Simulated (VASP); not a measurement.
# BaZrO3 in VASP: how settings move the PBE single point

The PBE single point of BaZrO3 (cubic perovskite), under -2.0 % strain along z alone is repeated with altered inputs. Which of them can be trusted?

Program: VASP 6.6.1. PAW datasets, plane waves. Calculated at 0 K for a non-magnetic cell.

## 1. The structure to begin with

The cell comes from an earlier relaxation with r2SCAN in another program, then strained, with the atoms relaxed again.

Space group P4/mmm (No. 123), tetragonal; conventional cell a = 4.205 Å, c = 4.121 Å, 14.58 Å³ an atom. Near Ba stand 12 O at 2.94–2.97 Å; near Zr stand 6 O at 2.06–2.10 Å; near O stand 2 Zr at 2.06 Å and 4 Ba at 2.97 Å; near O stand 2 Zr at 2.10 Å and 4 Ba at 2.94 Å.

Structure file:

```xyz
5
Lattice="4.2054 0.0000 0.0000 0.0000 4.2054 0.0000 0.0000 0.0000 4.1212" Properties=species:S:1:pos:R:3 pbc="T T T"
Ba    0.0000    0.0000    0.0000
Zr    2.1027    2.1027    2.0606
O     2.1027    2.1027    0.0000
O     2.1027    0.0000    2.0606
O     0.0000    2.1027    2.0606
```

## 2. Reference

INCAR

```
ENCUT = 520.000000
SIGMA = 0.020000
EDIFF = 1.00e-07
GGA = PE
PREC = Accurate
IBRION = -1
ISIF = 2
ISMEAR = -1
NBANDS = 28
NELM = 120
NSW = 0
LASPH = .TRUE.
LCHARG = .FALSE.
LWAVE = .FALSE.
LREAL = .FALSE.
```

KPOINTS

```
KPOINTS created by Atomic Simulation Environment
0
Gamma
6 6 6
0 0 0
```

POSCAR

```
Ba Zr O
 1.0000000000000000
     4.2053549142000000    0.0000000000000000    0.0000000000000000
     0.0000000000000000    4.2053549142000000    0.0000000000000000
     0.0000000000000000    0.0000000000000000    4.1212478159000003
 Ba  Zr  O
   1   1   3
Cartesian
  0.0000000000000000  0.0000000000000000  0.0000000000000000
  2.1026774571000000  2.1026774571000000  2.0606239079500002
  2.1026774571000000  2.1026774571000000  0.0000000000000000
  2.1026774571000000  0.0000000000000000  2.0606239079500002
  0.0000000000000000  2.1026774571000000  2.0606239079500002
```

A file KPOINTS_OPT adds named points for the levels; it doesn't enter the self-consistent loop.

Potentials: the recommended PBE PAW datasets, 40 valence electrons.

Run with:

```sh
$ mpirun -np 1 vasp_std
```

The closing lines of the self-consistent loop in OSZICAR:

```text
DAV:  13    -0.416415404849E+02    0.83428E-06   -0.24751E-05  3300   0.322E-02    0.529E-03
DAV:  14    -0.416415406784E+02   -0.19349E-06   -0.26805E-06  2668   0.123E-02    0.274E-03
DAV:  15    -0.416415406648E+02    0.13609E-07   -0.24987E-07  2536   0.342E-03
   1 F= -.41641541E+02 E0= -.41641541E+02  d E =-.866628E-11
```

It took 64 s on 1 MPI rank of Intel Xeon Platinum 8488C, shared host; peak memory 0.25 GiB.

It gives: energy (σ→0) -41.6415 eV, pressure 7.00 GPa, gap on the mesh 3.14 eV.

## 3. Variant 1

INCAR

```
ENCUT = 520.000000
SIGMA = 0.020000
EDIFF = 1.00e-07
PREC = Accurate
IBRION = -1
ISIF = 2
ISMEAR = -1
NBANDS = 28
NSW = 0
LASPH = .TRUE.
LCHARG = .FALSE.
LWAVE = .FALSE.
LREAL = .FALSE.
GGA = RP
NELECT = 41
NELM = 55
```

KPOINTS

```
KPOINTS created by Atomic Simulation Environment
0
Gamma
3 3 3
0 0 0
```

POSCAR is that of step 2.

Run with:

```sh
$ mpirun -np 1 vasp_std
```

Printed to the terminal (iteration lines stand in OSZICAR):

```text
POSCAR found type information on POSCAR BaZrO
 POSCAR found :  3 types and       5 ions
 -----------------------------------------------------------------------------
|                                                                             |
|                                                                             |
|     You enforced a specific xc type in the INCAR file but a different       |
|     I HOPE YOU KNOW WHAT YOU ARE DOING!                                     |
|                                                                             |
 -----------------------------------------------------------------------------

 LDA part: xc-table for (Slater+PW92), standard interpolation
 POSCAR, INCAR and KPOINTS ok, starting setup
 FFT: planning ... GRIDC
 FFT: planning ... GRID_SOFT
 FFT: planning ... GRID
 WAVECAR not read
 entering main loop
 the old and the new charge density differ
    0.299E+01
```

OSZICAR:

```text
N       E                     dE             d eps       ncg     rms          rms(c)
DAV:   1     0.331227443911E+03    0.33123E+03   -0.22381E+04   336   0.143E+03
DAV:   2    -0.170737304010E+02   -0.34830E+03   -0.33981E+03   416   0.365E+02
DAV:   3    -0.379125039517E+02   -0.20839E+02   -0.20578E+02   512   0.823E+01
DAV:   4    -0.384097653954E+02   -0.49726E+00   -0.49279E+00   492   0.103E+01
DAV:   5    -0.384235862060E+02   -0.13821E-01   -0.12816E-01   452   0.105E+00    0.299E+01
DAV:   6    -0.315050100647E+02    0.69186E+01   -0.37357E+01   384   0.371E+01    0.139E+01
DAV:   7    -0.313999824351E+02    0.10503E+00   -0.23941E+00   408   0.914E+00    0.904E+00
DAV:   8    -0.314079654000E+02   -0.79830E-02   -0.29655E-01   416   0.411E+00    0.842E-01
DAV:   9    -0.314008184477E+02    0.71470E-02   -0.70601E-02   468   0.138E+00    0.333E-01
DAV:  10    -0.314011465180E+02   -0.32807E-03   -0.30046E-03   452   0.345E-01    0.247E-01
DAV:  11    -0.314021875900E+02   -0.10411E-02   -0.35758E-03   436   0.474E-01    0.900E-02
DAV:  12    -0.314022157736E+02   -0.28184E-04   -0.26018E-04   464   0.101E-01    0.337E-02
DAV:  13    -0.314022296111E+02   -0.13837E-04   -0.30716E-05   444   0.422E-02    0.235E-02
DAV:  14    -0.314022556028E+02   -0.25992E-04   -0.69783E-05   404   0.521E-02    0.524E-03
DAV:  15    -0.314022557808E+02   -0.17804E-06   -0.46553E-06   500   0.117E-02    0.209E-03
DAV:  16    -0.314022560319E+02   -0.25112E-06   -0.42731E-07   400   0.448E-03    0.142E-03
DAV:  17    -0.314022560249E+02    0.70413E-08   -0.48350E-08   228   0.156E-03
   1 F= -.31402256E+02 E0= -.31398772E+02  d E =-.696823E-02
```

OUTCAR, selected sections:

```text
k-points           NKPTS =      6   k-points in BZ     NKDIM =      6   number of bands    NBANDS=     28

   NELECT =      41.0000    total number of electrons

   dimension x,y,z NGX =    32 NGY =   32 NGZ =   32
   dimension x,y,z NGXF=    64 NGYF=   64 NGZF=   64

  energy-cutoff  :      520.00
  volume of cell :       72.88
      direct lattice vectors                 reciprocal lattice vectors
     4.205354914  0.000000000  0.000000000     0.237792058  0.000000000  0.000000000
     0.000000000  4.205354914  0.000000000     0.000000000  0.237792058  0.000000000
     0.000000000  0.000000000  4.121247816     0.000000000  0.000000000  0.242644957

 k-points in reciprocal lattice and weights: KPOINTS created by Atomic Simulation Env
   0.00000000  0.00000000  0.00000000       0.037
   0.33333333  0.00000000  0.00000000       0.148
   0.33333333  0.33333333  0.00000000       0.148
   0.00000000  0.00000000  0.33333333       0.074
   0.33333333  0.00000000  0.33333333       0.296
   0.33333333  0.33333333  0.33333333       0.296

 E-fermi :   9.3999

 k-point     1 :       0.0000    0.0000    0.0000
  band No.  band energies     occupation
      1     -41.7813      2.00000
      2     -21.8127      2.00000
      3     -20.1414      2.00000
      4     -20.0476      2.00000
      5     -20.0476      2.00000
      6     -12.5525      2.00000
      7     -12.2603      2.00000
      8     -12.1673      2.00000
      9      -6.9555      2.00000
     10      -6.9555      2.00000
     11      -6.9022      2.00000
     12       2.5006      2.00000
     13       2.5006      2.00000
     14       2.6166      2.00000
     15       2.8840      2.00000
     16       2.8840      2.00000
     17       2.9423      2.00000
     18       3.8297      2.00000
     19       3.8297      2.00000
     20       3.8563      2.00000
     21       7.5031      2.00000
     22       7.6028      2.00000
     23       7.6028      2.00000
     24       8.0828      2.00000
     25       8.2476      2.00000
     26       9.6370      0.00001
     27      12.2315      0.00000
     28      12.4352      0.00000

 k-point     2 :       0.3333    0.0000    0.0000
  band No.  band energies     occupation
      1     -41.7784      2.00000
      2     -21.8036      2.00000
      3     -20.2447      2.00000
      4     -20.1355      2.00000
      5     -20.0414      2.00000
      6     -12.6940      2.00000
      7     -12.2284      2.00000
      8     -11.4499      2.00000
      9      -6.9111      2.00000
     10      -6.8550      2.00000
     11      -6.7750      2.00000
     12       1.1867      2.00000
     13       2.0773      2.00000
     14       2.2298      2.00000
     15       2.2401      2.00000
     16       2.3357      2.00000
     17       2.4076      2.00000
     18       2.4078      2.00000
     19       3.6741      2.00000
     20       3.7062      2.00000
     21       8.0244      2.00000
     22       9.3994      1.01147
     23       9.4544      0.12308
     24       9.4597      0.09558
     25       9.6734      0.00000
     26      11.3199      0.00000
     27      11.6940      0.00000
     28      12.3822      0.00000

[... the tables of k-points 3 to 6 left out ...]

  Total       14.1501253     14.1501253     15.4651019      0.0000000      0.0000000      0.0000000
  in kB      311.0547438    311.0547438    339.9611808      0.0000000      0.0000000      0.0000000
  external PRESSURE =     320.6902228 kB  Pullay stress =       0.0000000 kB

 POSITION                                       TOTAL-FORCE (eV/Angst)
 -----------------------------------------------------------------------------------
      0.00000      0.00000      0.00000         0.000000      0.000000      0.000000
      2.10268      2.10268      2.06062         0.000000      0.000000      0.000000
      2.10268      2.10268      0.00000         0.000000      0.000000      0.000000
      2.10268      0.00000      2.06062         0.000000      0.000000      0.000000
      0.00000      2.10268      2.06062         0.000000      0.000000      0.000000
 -----------------------------------------------------------------------------------
    total drift:                                0.000000     -0.000000     -0.000000

  FREE ENERGIE OF THE ION-ELECTRON SYSTEM (eV)
  ---------------------------------------------------
  free  energy   TOTEN  =       -31.4022560249 eV

  energy  without entropy=      -31.3952877943  energy(sigma->0) =      -31.39877191
```

Wall time 15 s (1 MPI rank of Intel Xeon Platinum 8488C, shared host); peak memory 0.18 GiB.

Changed: GGA = RP, NELECT = 41, NELM = 55, mesh 3×3×3. The run ends normally. Its total energy is on another scale than the reference's; the pressure goes from 7.0 to 32.1 GPa. The functional is now RPBE, on datasets made with PBE. The pressure of a charged cell depends on the background and is no physical response. The cell is charged, with a uniform background to balance it.

## 4. Variant 2

INCAR: that of step 2 with these lines changed.

```diff
@@ -9,3 +9,2 @@
 NBANDS = 28
-NELM = 120
 NSW = 0
@@ -15 +14,3 @@
 LREAL = .FALSE.
+IVDW = 12
+NELM = 96
```

KPOINTS is that of step 2.

POSCAR is that of step 2.

Run with:

```sh
$ mpirun -np 1 vasp_std
```

Printed to the terminal (iteration lines stand in OSZICAR):

```text
POSCAR found type information on POSCAR BaZrO
 POSCAR found :  3 types and       5 ions
 LDA part: xc-table for (Slater+PW92), standard interpolation
 POSCAR, INCAR and KPOINTS ok, starting setup
 FFT: planning ... GRIDC
 FFT: planning ... GRID_SOFT
 FFT: planning ... GRID
 WAVECAR not read
 entering main loop
```

OSZICAR:

```text
N       E                     dE             d eps       ncg     rms          rms(c)
DAV:   1     0.308887657962E+03    0.30889E+03   -0.22040E+04  2248   0.140E+03
DAV:   2    -0.287788386196E+02   -0.33767E+03   -0.32700E+03  2772   0.351E+02
DAV:   3    -0.486198563073E+02   -0.19841E+02   -0.19762E+02  3480   0.801E+01
DAV:   4    -0.491798308147E+02   -0.55997E+00   -0.55924E+00  3156   0.107E+01
DAV:   5    -0.491893596576E+02   -0.95288E-02   -0.95277E-02  3140   0.114E+00    0.296E+01
DAV:   6    -0.417173028136E+02    0.74721E+01   -0.37721E+01  2628   0.385E+01    0.131E+01
DAV:   7    -0.416527797273E+02    0.64523E-01   -0.26994E+00  3160   0.901E+00    0.796E+00
DAV:   8    -0.416449423153E+02    0.78374E-02   -0.33615E-01  2692   0.420E+00    0.710E-01
DAV:   9    -0.416402984628E+02    0.46439E-02   -0.63242E-02  2984   0.138E+00    0.513E-01
DAV:  10    -0.416418433008E+02   -0.15448E-02   -0.15705E-02  3036   0.102E+00    0.248E-01
DAV:  11    -0.416414855899E+02    0.35771E-03   -0.18476E-03  2756   0.347E-01    0.386E-02
DAV:  12    -0.416415413192E+02   -0.55729E-04   -0.17117E-04  2704   0.898E-02    0.403E-02
DAV:  13    -0.416415404849E+02    0.83428E-06   -0.24751E-05  3300   0.322E-02    0.529E-03
DAV:  14    -0.416415406784E+02   -0.19349E-06   -0.26805E-06  2668   0.123E-02    0.274E-03
DAV:  15    -0.416415406648E+02    0.13609E-07   -0.24987E-07  2536   0.342E-03
   1 F= -.42883636E+02 E0= -.42883636E+02  d E =-.866628E-11
```

Parts of OUTCAR:

```text
k-points           NKPTS =     40   k-points in BZ     NKDIM =     40   number of bands    NBANDS=     28

   NELECT =      40.0000    total number of electrons

   dimension x,y,z NGX =    32 NGY =   32 NGZ =   32
   dimension x,y,z NGXF=    64 NGYF=   64 NGZF=   64

  energy-cutoff  :      520.00
  volume of cell :       72.88
      direct lattice vectors                 reciprocal lattice vectors
     4.205354914  0.000000000  0.000000000     0.237792058  0.000000000  0.000000000
     0.000000000  4.205354914  0.000000000     0.000000000  0.237792058  0.000000000
     0.000000000  0.000000000  4.121247816     0.000000000  0.000000000  0.242644957

 k-points in reciprocal lattice and weights: KPOINTS created by Atomic Simulation Env
   0.00000000  0.00000000  0.00000000       0.005
   0.16666667  0.00000000  0.00000000       0.019
   0.33333333  0.00000000  0.00000000       0.019
   0.50000000  0.00000000  0.00000000       0.009
   0.16666667  0.16666667  0.00000000       0.019
   0.33333333  0.16666667  0.00000000       0.037
   0.50000000  0.16666667  0.00000000       0.019
   0.33333333  0.33333333  0.00000000       0.019
[... 32 more k-points ...]

 E-fermi :   4.3025

 k-point     1 :       0.0000    0.0000    0.0000
  band No.  band energies     occupation
      1     -43.0913      2.00000
      2     -21.4227      2.00000
      3     -21.2901      2.00000
      4     -21.2566      2.00000
      5     -21.2566      2.00000
      6     -12.5528      2.00000
      7     -12.2825      2.00000
      8     -12.2021      2.00000
      9      -6.5772      2.00000
     10      -6.5772      2.00000
     11      -6.5298      2.00000
     12       2.3865      2.00000
     13       2.3865      2.00000
     14       2.5060      2.00000
     15       2.8449      2.00000
     16       2.8449      2.00000
     17       2.9122      2.00000
     18       3.6356      2.00000
     19       3.6356      2.00000
     20       3.6828      2.00000
     21       7.0135      0.00000
     22       7.1061      0.00000
     23       7.1061      0.00000
     24       8.4456      0.00000
     25       8.6145      0.00000
     26       9.8512      0.00000
     27      11.2862      0.00000
     28      11.5699      0.00000

[... the tables of k-points 2 to 40 left out ...]

  Total       1.11640     1.11640     3.50249     0.00000     0.00000     0.00000
  in kB      24.54132    24.54132    76.99339     0.00000     0.00000     0.00000
  external pressure =       42.03 kB  Pullay stress =        0.00 kB

 POSITION                                       TOTAL-FORCE (eV/Angst)
 -----------------------------------------------------------------------------------
      0.00000      0.00000      0.00000         0.000000      0.000000      0.000000
      2.10268      2.10268      2.06062         0.000000      0.000000      0.000000
      2.10268      2.10268      0.00000         0.000000      0.000000      0.000000
      2.10268      0.00000      2.06062         0.000000      0.000000      0.000000
      0.00000      2.10268      2.06062         0.000000      0.000000      0.000000
 -----------------------------------------------------------------------------------
    total drift:                                0.000000     -0.000000     -0.000000

  FREE ENERGIE OF THE ION-ELECTRON SYSTEM (eV)
  ---------------------------------------------------
  free  energy   TOTEN  =       -42.8836358089 eV

  energy  without entropy=      -42.8836358089  energy(sigma->0) =      -42.88363581
```

It took 62 s on 1 MPI rank of Intel Xeon Platinum 8488C, shared host; peak memory 0.22 GiB.

Changed: IVDW = 12, NELM = 96. VASP runs to the end. Its total energy is on another scale than the reference's; the pressure goes from 7.0 to 4.2 GPa. The dispersion term adds attraction between the atoms and leaves the bands as they are.

## 5. Variant 3

INCAR: that of step 2 with these lines changed.

```diff
@@ -4,3 +4,2 @@
 GGA = PE
-PREC = Accurate
 IBRION = -1
@@ -15 +14,2 @@
 LREAL = .FALSE.
+PREC = Normal
```

KPOINTS is that of step 2.

POSCAR is that of step 2.

Run with:

```sh
$ mpirun -np 1 vasp_std
```

Standard output, without the iteration lines:

```text
POSCAR found type information on POSCAR BaZrO
 POSCAR found :  3 types and       5 ions
 LDA part: xc-table for (Slater+PW92), standard interpolation
 POSCAR, INCAR and KPOINTS ok, starting setup
 FFT: planning ... GRIDC
 FFT: planning ... GRID_SOFT
 FFT: planning ... GRID
 WAVECAR not read
 entering main loop
```

OSZICAR:

```text
N       E                     dE             d eps       ncg     rms          rms(c)
DAV:   1     0.308888038161E+03    0.30889E+03   -0.22040E+04  2248   0.140E+03
DAV:   2    -0.287789231822E+02   -0.33767E+03   -0.32700E+03  2772   0.351E+02
DAV:   3    -0.486199746694E+02   -0.19841E+02   -0.19762E+02  3480   0.801E+01
DAV:   4    -0.491799676056E+02   -0.55999E+00   -0.55926E+00  3156   0.107E+01
DAV:   5    -0.491894983473E+02   -0.95307E-02   -0.95296E-02  3140   0.114E+00    0.296E+01
DAV:   6    -0.417174854623E+02    0.74720E+01   -0.37720E+01  2628   0.385E+01    0.131E+01
DAV:   7    -0.416529132853E+02    0.64572E-01   -0.26992E+00  3160   0.901E+00    0.796E+00
DAV:   8    -0.416451485185E+02    0.77648E-02   -0.33626E-01  2692   0.420E+00    0.710E-01
DAV:   9    -0.416405052565E+02    0.46433E-02   -0.63263E-02  2984   0.138E+00    0.513E-01
DAV:  10    -0.416420502824E+02   -0.15450E-02   -0.15707E-02  3036   0.102E+00    0.248E-01
DAV:  11    -0.416416926383E+02    0.35764E-03   -0.18475E-03  2756   0.347E-01    0.386E-02
DAV:  12    -0.416417483829E+02   -0.55745E-04   -0.17130E-04  2704   0.898E-02    0.403E-02
DAV:  13    -0.416417475540E+02    0.82893E-06   -0.24762E-05  3300   0.322E-02    0.531E-03
DAV:  14    -0.416417477487E+02   -0.19468E-06   -0.26874E-06  2668   0.123E-02    0.275E-03
DAV:  15    -0.416417477351E+02    0.13553E-07   -0.25006E-07  2536   0.342E-03
   1 F= -.41641748E+02 E0= -.41641748E+02  d E =-.867001E-11
```

OUTCAR, selected sections:

```text
k-points           NKPTS =     40   k-points in BZ     NKDIM =     40   number of bands    NBANDS=     28

   NELECT =      40.0000    total number of electrons

   dimension x,y,z NGX =    24 NGY =   24 NGZ =   24
   dimension x,y,z NGXF=    48 NGYF=   48 NGZF=   48

  energy-cutoff  :      520.00
  volume of cell :       72.88
      direct lattice vectors                 reciprocal lattice vectors
     4.205354914  0.000000000  0.000000000     0.237792058  0.000000000  0.000000000
     0.000000000  4.205354914  0.000000000     0.000000000  0.237792058  0.000000000
     0.000000000  0.000000000  4.121247816     0.000000000  0.000000000  0.242644957

 k-points in reciprocal lattice and weights: KPOINTS created by Atomic Simulation Env
   0.00000000  0.00000000  0.00000000       0.005
   0.16666667  0.00000000  0.00000000       0.019
   0.33333333  0.00000000  0.00000000       0.019
   0.50000000  0.00000000  0.00000000       0.009
   0.16666667  0.16666667  0.00000000       0.019
   0.33333333  0.16666667  0.00000000       0.037
   0.50000000  0.16666667  0.00000000       0.019
   0.33333333  0.33333333  0.00000000       0.019
[... 32 more k-points ...]

 E-fermi :   4.3024

 k-point     1 :       0.0000    0.0000    0.0000
  band No.  band energies     occupation
      1     -43.0913      2.00000
      2     -21.4227      2.00000
      3     -21.2901      2.00000
      4     -21.2566      2.00000
      5     -21.2566      2.00000
      6     -12.5528      2.00000
      7     -12.2824      2.00000
      8     -12.2021      2.00000
      9      -6.5773      2.00000
     10      -6.5773      2.00000
     11      -6.5299      2.00000
     12       2.3865      2.00000
     13       2.3865      2.00000
     14       2.5060      2.00000
     15       2.8449      2.00000
     16       2.8449      2.00000
     17       2.9122      2.00000
     18       3.6356      2.00000
     19       3.6356      2.00000
     20       3.6829      2.00000
     21       7.0135      0.00000
     22       7.1061      0.00000
     23       7.1061      0.00000
     24       8.4457      0.00000
     25       8.6146      0.00000
     26       9.8513      0.00000
     27      11.2862      0.00000
     28      11.5699      0.00000

[... the tables of k-points 2 to 40 left out ...]

  Total        2.3884392      2.3884392      4.7826513      0.0000000      0.0000000      0.0000000
  in kB       52.5038003     52.5038003    105.1345030      0.0000000      0.0000000      0.0000000
  external PRESSURE =      70.0473679 kB  Pullay stress =       0.0000000 kB

 POSITION                                       TOTAL-FORCE (eV/Angst)
 -----------------------------------------------------------------------------------
      0.00000      0.00000      0.00000         0.000000      0.000000      0.000000
      2.10268      2.10268      2.06062         0.000000      0.000000      0.000000
      2.10268      2.10268      0.00000         0.000000      0.000000      0.000000
      2.10268      0.00000      2.06062         0.000000      0.000000      0.000000
      0.00000      2.10268      2.06062         0.000000      0.000000      0.000000
 -----------------------------------------------------------------------------------
    total drift:                                0.000000     -0.000000     -0.000000

  FREE ENERGIE OF THE ION-ELECTRON SYSTEM (eV)
  ---------------------------------------------------
  free  energy   TOTEN  =       -41.6417477351 eV

  energy  without entropy=      -41.6417477351  energy(sigma->0) =      -41.64174774
```

Run time: 34 s. Hardware: 1 MPI rank of Intel Xeon Platinum 8488C, shared host; peak memory 0.2 GiB.

Changed: PREC = Normal. The run ends normally. Against the reference the energy moves by less than 0.1 meV/atom.

## 6. All runs together

| run | changed | ending | energy change (meV/atom) | pressure (GPa) | gap on the mesh (eV; negative: overlap) | electronic steps | time | usable |
| --- | --- | --- | --- | --- | --- | --- | --- | --- |
| ref. | – | converged | 0 | 7.0 | 3.14 | 15 | 64 s | yes |
| 1 | GGA = RP, NELECT = 41, NELM = 55, mesh 3×3×3 | converged | – | 32.1 | – | 17 | 15 s | no |
| 2 | IVDW = 12, NELM = 96 | converged | – | 4.2 | 3.14 | 15 | 62 s | yes |
| 3 | PREC = Normal | converged | 0.0 | 7.0 | 3.14 | 15 | 34 s | yes |

What this shows: Of 3 altered inputs, 1 ended normally on a faulty or unsound input, 2 gave usable results.
